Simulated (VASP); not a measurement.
Here is the system:

```
SrTe
1.0
    0.00000     3.33000     3.33000
    3.33000     0.00000     3.33000
    3.33000     3.33000     0.00000
Sr Te
1 1
Direct
  0.00000   0.00000   0.00000
  0.50000   0.50000   0.50000
```

Calculation: G0W0 on PBE orbitals, VASP's PBE PAW potentials (set 64) (plane waves; VASP). Settings: PREC = Normal, 500 eV cut-off, 4×4×4 Γ-centred mesh, Gaussian smearing of 0.010 eV, potentials Sr_sv_GW Te_GW.

The mesh is coarse and the basis finite, so the quasiparticle values are not converged.

NBANDS = 160, ENCUTGW = 200 eV, NOMEGA = 64. The PBE levels (eV) that the step starts from are:

```json
[
 {"state": "k1 (0.00, 0.00, 0.00), band 5", "KS energy": "-6.40", "filling": "2"},
 {"state": "k1 (0.00, 0.00, 0.00), band 6", "KS energy": "3.56", "filling": "2"},
 {"state": "k1 (0.00, 0.00, 0.00), band 7", "KS energy": "3.56", "filling": "2"},
 {"state": "k1 (0.00, 0.00, 0.00), band 8", "KS energy": "3.56", "filling": "2"},
 {"state": "k1 (0.00, 0.00, 0.00), band 9", "KS energy": "6.42", "filling": "0"},
 {"state": "k1 (0.00, 0.00, 0.00), band 10", "KS energy": "6.85", "filling": "0"},
 {"state": "k1 (0.00, 0.00, 0.00), band 11", "KS energy": "6.85", "filling": "0"},
 {"state": "k1 (0.00, 0.00, 0.00), band 12", "KS energy": "6.85", "filling": "0"},
 {"state": "k5 (0.50, 0.25, 0.00), band 5", "KS energy": "-5.86", "filling": "2"},
 {"state": "k5 (0.50, 0.25, 0.00), band 6", "KS energy": "1.34", "filling": "2"},
 {"state": "k5 (0.50, 0.25, 0.00), band 7", "KS energy": "2.22", "filling": "2"},
 {"state": "k5 (0.50, 0.25, 0.00), band 8", "KS energy": "2.64", "filling": "2"},
 {"state": "k5 (0.50, 0.25, 0.00), band 9", "KS energy": "6.49", "filling": "0"},
 {"state": "k5 (0.50, 0.25, 0.00), band 10", "KS energy": "8.85", "filling": "0"},
 {"state": "k5 (0.50, 0.25, 0.00), band 11", "KS energy": "9.02", "filling": "0"},
 {"state": "k5 (0.50, 0.25, 0.00), band 12", "KS energy": "9.13", "filling": "0"}
]
```

Question: Give the quasiparticle energies and renormalisation factors Z.

Answer: 
| state | QP energy (eV) | Z |
|---|---|---|
| k1 (0.00, 0.00, 0.00), band 5 | -7.23 | 0.70 |
| k1 (0.00, 0.00, 0.00), band 6 | 2.75 | 0.76 |
| k1 (0.00, 0.00, 0.00), band 7 | 2.75 | 0.76 |
| k1 (0.00, 0.00, 0.00), band 8 | 2.75 | 0.76 |
| k1 (0.00, 0.00, 0.00), band 9 | 6.79 | 0.79 |
| k1 (0.00, 0.00, 0.00), band 10 | 7.37 | 0.77 |
| k1 (0.00, 0.00, 0.00), band 11 | 7.37 | 0.77 |
| k1 (0.00, 0.00, 0.00), band 12 | 7.37 | 0.77 |
| k5 (0.50, 0.25, 0.00), band 5 | -6.63 | 0.72 |
| k5 (0.50, 0.25, 0.00), band 6 | 0.40 | 0.74 |
| k5 (0.50, 0.25, 0.00), band 7 | 1.34 | 0.75 |
| k5 (0.50, 0.25, 0.00), band 8 | 1.79 | 0.75 |
| k5 (0.50, 0.25, 0.00), band 9 | 6.86 | 0.78 |
| k5 (0.50, 0.25, 0.00), band 10 | 9.44 | 0.76 |
| k5 (0.50, 0.25, 0.00), band 11 | 9.50 | 0.76 |
| k5 (0.50, 0.25, 0.00), band 12 | 9.95 | 0.75 |
On the mesh the gap opens from 1.70 to 2.81 eV.

The compound is SrTe in the rock salt structure. The cell was not relaxed at this level.
